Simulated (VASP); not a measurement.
# BiSb4 (P6/mmm) in VASP: further runs

BiSb4 is run at these levels: PBE; tasks: single point, relaxation of cell and atoms.

Program: VASP 6.6.1. These are calculated values, not measurements. Logs are shortened: lines on timing, memory, paths and dates and some standing lists are left out, and cuts for length are marked.

## 1. The cell of the first run

Symmetry: P6/mmm, No. 191, hexagonal system. The conventional cell has a = 5.522 Å, b = 5.522 Å, c = 6.171 Å, α = 90.00°, β = 90.00°, γ = 120.00°. Within 4.0 Å of Sb (site symmetry 3m) lie 5 Sb at 3.02 to 3.19 Å and 3 Bi at 3.53 Å. Within 4.6 Å of Bi (site symmetry 6/mmm) lie 12 Sb at 3.53 Å.

The cell was generated, and may not be a known phase.

## 2. Single point, PBE

INCAR

```
PREC = Accurate
ENCUT = 500
EDIFF = 1E-6
ISMEAR = 0
SIGMA = 0.2
LREAL = F
LASPH = T
NELM = 120
ALGO = Normal
ISIF = 2
LWAVE = F
LCHARG = F
GGA = PE
NBANDS = 26
GGA_COMPAT = F
```

KPOINTS

```
Automatic mesh
0
Gamma
  3 3 3
```

POSCAR

```
BiSb4
1.0
    5.5219618385      0.0000000028      0.0000000000
   -2.7609809217      4.7821592295      0.0000000000
    0.0000000000      0.0000000000      6.1705039638
Sb Bi
4 1
Direct
    0.3333333333      0.6666666667      0.7550693304
    0.6666666667      0.3333333333      0.7550693304
    0.6666666667      0.3333333333      0.2449306696
    0.3333333333      0.6666666667      0.2449306696
    0.0000000000      0.0000000000      0.0000000000
```

Potentials or basis: VASP PAW PBE potentials, release 64 (Sb, Bi_d).

The run is started by

```console
cat potpaw_PBE.64/Sb/POTCAR potpaw_PBE.64/Bi_d/POTCAR > POTCAR
mpirun -np 1 vasp_std > vasp.out
```

OUTCAR:

```text
PREC = Accurate
   ENCUT = 500
   EDIFF = 1E-6
   ISMEAR = 0
   LREAL = F
   LASPH = T
   NELM = 120
   ISIF = 2
   GGA = PE

 ion  position               nearest neighbor table
   1  0.333  0.667  0.755-   4 3.02   4 3.15   2 3.19   2 3.19   2 3.19   5 3.53   5 3.53   5 3.53

   2  0.667  0.333  0.755-   3 3.02   3 3.15   1 3.19   1 3.19   1 3.19   5 3.53   5 3.53   5 3.53

   3  0.667  0.333  0.245-   2 3.02   2 3.15   4 3.19   4 3.19   4 3.19   5 3.53   5 3.53   5 3.53

   4  0.333  0.667  0.245-   1 3.02   1 3.15   3 3.19   3 3.19   3 3.19   5 3.53   5 3.53   5 3.53

   5  0.000  0.000  0.000-   1 3.53   2 3.53   3 3.53   4 3.53   2 3.53   3 3.53   1 3.53   4 3.53
                             2 3.53   3 3.53   1 3.53   4 3.53

  LATTYP: Found a hexagonal cell.
 ALAT       =     5.5219618385
 C/A-ratio  =     1.1174477739

  Lattice vectors:

 A1 = (   5.5219618385,   0.0000000028,   0.0000000000)
 A2 = (  -2.7609809217,   4.7821592295,   0.0000000000)
 A3 = (   0.0000000000,   0.0000000000,   6.1705039638)

Analysis of symmetry for initial positions (statically):
=====================================================================
 Subroutine PRICEL returns:
 Original cell was already a primitive cell.

 Routine SETGRP: Setting up the symmetry group for a
 hexagonal supercell.

 Subroutine GETGRP returns: Found 24 space group operations
 (whereof 24 operations were pure point group operations)
 out of a pool of 24 trial point group operations.

The static configuration has the point symmetry D_6h.

Analysis of symmetry for dynamics (positions and initial velocities):
=====================================================================
 Subroutine PRICEL returns:
 Original cell was already a primitive cell.

 Routine SETGRP: Setting up the symmetry group for a
 hexagonal supercell.

 Subroutine GETGRP returns: Found 24 space group operations
 (whereof 24 operations were pure point group operations)
 out of a pool of 24 trial point group operations.

The dynamic configuration has the point symmetry D_6h.

 Subroutine INISYM returns: Found 24 space group operations
 (whereof 24 operations are pure point group operations),
 and found     1 'primitive' translations

----------------------------------------------------------------------------------------

                                     Primitive cell

  volume of cell :     162.9439

  direct lattice vectors                    reciprocal lattice vectors
     5.521961839  0.000000003  0.000000000     0.181095058  0.104555281  0.000000000
    -2.760980922  4.782159230  0.000000000    -0.000000000  0.209110561  0.000000000
     0.000000000  0.000000000  6.170503964     0.000000000  0.000000000  0.162061317

  length of vectors
     5.521961839  5.521961839  6.170503964     0.209110561  0.209110561  0.162061317

  position of ions in fractional coordinates (direct lattice)
     0.333333333  0.666666667  0.755069330
     0.666666667  0.333333333  0.755069330
     0.666666667  0.333333333  0.244930670
     0.333333333  0.666666667  0.244930670
     0.000000000  0.000000000  0.000000000

  ion indices of the primitive-cell ions
   primitive index   ion index
                 1           1
                 2           2
                 3           3
                 4           4
                 5           5

----------------------------------------------------------------------------------------

 KPOINTS: Automatic mesh

Automatic generation of k-mesh.
 Grid dimensions read from file:
 generate k-points for:    3    3    3

 Generating k-lattice:

  Cartesian coordinates                     Fractional coordinates (reciprocal lattice)
     0.060365019  0.034851760  0.000000000     0.333333333 -0.000000000  0.000000000
    -0.000000000  0.069703520  0.000000000    -0.000000000  0.333333333  0.000000000
     0.000000000  0.000000000  0.054020439     0.000000000  0.000000000  0.333333333

  Length of vectors
     0.069703520  0.069703520  0.054020439

  Shift w.r.t. Gamma in fractional coordinates (k-lattice)
     0.000000000  0.000000000  0.000000000

 Subroutine IBZKPT returns following result:
 ===========================================

 Found      6 irreducible k-points:

 Following reciprocal coordinates:
            Coordinates               Weight
  0.000000  0.000000  0.000000      1.000000
  0.333333  0.000000  0.000000      6.000000
  0.333333  0.333333  0.000000      2.000000
  0.000000  0.000000  0.333333      2.000000
  0.333333  0.000000  0.333333     12.000000
  0.333333  0.333333  0.333333      4.000000
   k-points           NKPTS =      6   k-points in BZ     NKDIM =      6   number of bands    NBANDS=     26
   number of dos      NEDOS =    301   number of ions     NIONS =      5
   total plane-waves  NPLWV =  76800
   dimension x,y,z NGX =    40 NGY =   40 NGZ =   48
   dimension x,y,z NGXF=    80 NGYF=   80 NGZF=   96
   ions per type =               4   1
   NGX,Y,Z   is equivalent  to a cutoff of  12.04, 12.04, 12.93 a.u.
   NGXF,Y,Z  is equivalent  to a cutoff of  24.09, 24.09, 25.86 a.u.
 SYSTEM =  unknown system
   PREC   = accura    normal or accurate (medium, high low for compatibility)
   ISTART =      0    job   : 0-new  1-cont  2-samecut
   ICHARG =      2    charge: 1-file 2-atom 10-const
   ISPIN  =      1    spin polarized calculation?
   LNONCOLLINEAR =      F non collinear calculations
   LSORBIT =      F    spin-orbit coupling
   LASPH  =      T    aspherical Exc in radial PAW
   ENCUT  =  500.0 eV  36.75 Ry    6.06 a.u.  10.07 10.07 11.25*2*pi/ulx,y,z
   NELM   =    120;   NELMIN=  2; NELMDL= -5     # of ELM steps
   EDIFF  = 0.1E-05   stopping-criterion for ELM
   LREAL  =      F    real-space projection
   EDIFFG = 0.1E-04   stopping-criterion for IOM
   NSW    =      0    number of steps for IOM
   IBRION =     -1    ionic relax: 0-MD 1-quasi-New 2-CG
   NFREE  =      0    steps in history (QN), initial steepest desc. (CG)
   ISIF   =      2    stress and relaxation
   ISYM   =      2    0-nonsym 1-usesym 2-fastsym
   POTIM  = 0.5000    time-step for ionic-motion
   TEBEG  =    0.0;   TEEND  =   0.0 temperature during run
   PSTRESS=    0.0 pullay stress
   NELECT =      35.0000    total number of electrons
   NUPDOWN=      -1.0000    fix difference up-down
   EMIN   =  10.00;   EMAX   =-10.00  energy-range for DOS
   EFERMI =   0.00;   METHOD = LEGACY
   ISMEAR =     0;   SIGMA  =   0.20  broadening in eV -4-tet -1-fermi 0-gaus
   EFERMI_NEDOS =   21; number of points for ismear=-14 and -15
   IALGO  =     38    algorithm
   IMIX   =      4    mixing-type and parameters
     AMIX     =   0.40;   BMIX     =  1.00
     AMIX_MAG =   1.60;   BMIX_MAG =  1.00
  volume/ion in A,a.u.               =      32.59       219.92
  Fermi-wavevector in a.u.,A,eV,Ry     =   0.980434  1.852751 13.078599  0.961250
  Thomas-Fermi vector in A             =   2.111363
   LORBIT       =      0    0 simple, 1 ext, 2 COOP (PROOUT), +10 PAW based schemes
   GGA     = PE    functional components
   LHFCALC =     F    Hartree Fock is set to
   AEXX    =    0.0000 exact exchange contribution
   IVDW    =     0    specifies the selected vdW correction
   LEPSILON=     F    determine dielectric tensor
   LRPA    =     F    only Hartree local field effects (RPA)
 non-spin polarized calculation
 Gauss-broadening in eV      SIGMA  =   0.20
  energy-cutoff  :      500.00
  volume of cell :      162.94
 maximum number of plane-waves:      4188
   NGX = 21   NGY = 21   NGZ = 23

 number of electron      35.0000002 magnetization

 Free energy of the ion-electron system (eV)
  ---------------------------------------------------
  ext. energy  EPLUGINS =         0.00000000
  ---------------------------------------------------
  free energy    TOTEN  =       -19.44468350 eV

  energy without entropy =      -19.35455009  energy(sigma->0) =      -19.39961680

 E-fermi :   6.5754     XC(G=0):  -9.2912

 val. band max:        6.5317164800   @ k =   0.3333   0.3333   0.3333
 cond. band min:       6.8926772869   @ k =   0.3333   0.0000   0.0000
 fundamental gap:      0.3609608069
 Fermi energy:         6.5753757725

 k-point     1 :       0.0000    0.0000    0.0000
  band No.  band energies     occupation
      1     -16.3878      2.00000
      2     -16.3856      2.00000
      3     -16.3856      2.00000
      4     -16.3835      2.00000
      5     -16.3835      2.00000
      6      -6.0895      2.00000
[... 18 lines left out ...]
     25      10.4053      0.00000
     26      10.4833      0.00000

 k-point     2 :       0.3333    0.0000    0.0000
  band No.  band energies     occupation
      1     -16.3872      2.00000
      2     -16.3863      2.00000
      3     -16.3858      2.00000
      4     -16.3838      2.00000
      5     -16.3826      2.00000
      6      -5.4213      2.00000
[... 18 lines left out ...]
     25      10.9258      0.00000
     26      11.1114      0.00000

 k-point     3 :       0.3333    0.3333    0.0000
  band No.  band energies     occupation
      1     -16.3869      2.00000
      2     -16.3863      2.00000
      3     -16.3863      2.00000
      4     -16.3831      2.00000
      5     -16.3831      2.00000
      6      -4.3603      2.00000
[... 18 lines left out ...]
     25      11.5465      0.00000
     26      11.5466      0.00000

 k-point     4 :       0.0000    0.0000    0.3333
  band No.  band energies     occupation
      1     -16.3877      2.00000
      2     -16.3856      2.00000
      3     -16.3856      2.00000
      4     -16.3834      2.00000
      5     -16.3834      2.00000
      6      -5.8540      2.00000
[... 18 lines left out ...]
     25      10.8090      0.00000
     26      11.8960      0.00000

 k-point     5 :       0.3333    0.0000    0.3333
  band No.  band energies     occupation
      1     -16.3872      2.00000
      2     -16.3863      2.00000
      3     -16.3858      2.00000
      4     -16.3838      2.00000
      5     -16.3826      2.00000
      6      -5.1954      2.00000
[... 18 lines left out ...]
     25       9.5062      0.00000
     26      11.5159      0.00000

 k-point     6 :       0.3333    0.3333    0.3333
  band No.  band energies     occupation
      1     -16.3868      2.00000
      2     -16.3863      2.00000
      3     -16.3863      2.00000
      4     -16.3831      2.00000
      5     -16.3831      2.00000
      6      -4.3433      2.00000
[... 18 lines left out ...]
     25      10.0184      0.00000
     26      10.6889      0.00000

------------------------ aborting loop because EDIFF is reached ----------------------------------------

  FORCE on cell =-STRESS in cart. coord.  units (eV):
  Direction    XX          YY          ZZ          XY          YZ          ZX
  --------------------------------------------------------------------------------------
  -------------------------------------------------------------------------------------
  Total       -0.3722471     -0.3722471     -0.6768937      0.0000000     -0.0000000      0.0000000
  in kB       -3.6601919     -3.6601919     -6.6556889      0.0000000     -0.0000000      0.0000000
  external PRESSURE =      -4.6586909 kB  Pullay stress =       0.0000000 kB

 VOLUME and BASIS-vectors are now :
 -----------------------------------------------------------------------------
  energy-cutoff  :      500.00
  volume of cell :      162.94
      direct lattice vectors                 reciprocal lattice vectors
     5.521961839  0.000000003  0.000000000     0.181095058  0.104555281  0.000000000
    -2.760980922  4.782159230  0.000000000    -0.000000000  0.209110561  0.000000000
     0.000000000  0.000000000  6.170503964     0.000000000  0.000000000  0.162061317

 POSITION                                       TOTAL-FORCE (eV/Angst)
 -----------------------------------------------------------------------------------
     -0.00000      3.18811      4.65916        -0.000000      0.000000      0.034572
      2.76098      1.59405      4.65916         0.000000     -0.000000      0.034572
      2.76098      1.59405      1.51135         0.000000      0.000000     -0.034572
     -0.00000      3.18811      1.51135        -0.000000     -0.000000     -0.034572
      0.00000      0.00000      0.00000        -0.000000     -0.000000      0.000000
 -----------------------------------------------------------------------------------
    total drift:                                0.000000     -0.000000      0.000000

  FREE ENERGIE OF THE ION-ELECTRON SYSTEM (eV)
  ---------------------------------------------------
  free  energy   TOTEN  =       -19.4446834995 eV

  energy  without entropy=      -19.3545500914  energy(sigma->0) =      -19.39961680
```

Run time: 29 s. Hardware: 1 thread of Intel Xeon 8481C, shared host; peak memory 0.25 GiB.

Results:

| Quantity | Value |
| --- | --- |
| Free energy | -19.4447 eV |
| Pressure | -0.5 GPa |
| Largest force | 0.035 eV/Å |
| Band gap on the k mesh | zero (an odd number of electrons rules out a gap without spin polarisation) |

Forces on the atoms (eV/Å):
```
Sb   0.000  0.000  0.035
Sb   0.000  0.000  0.035
Sb   0.000  0.000 -0.035
Sb   0.000  0.000 -0.035
Bi   0.000  0.000  0.000
```

Caveat: the k points lie up to 0.44 Å⁻¹ apart, too coarse for converged energies and pressures of a metal; spin-orbit coupling is left out, which moves the levels of the heavy elements; an odd number of electrons without spin polarisation forces a metal; a magnetic or distorted state may lie lower.

[end of part 1 of 2]

The gap in the log of VASP goes by the Fermi energy; the results here count the filled bands.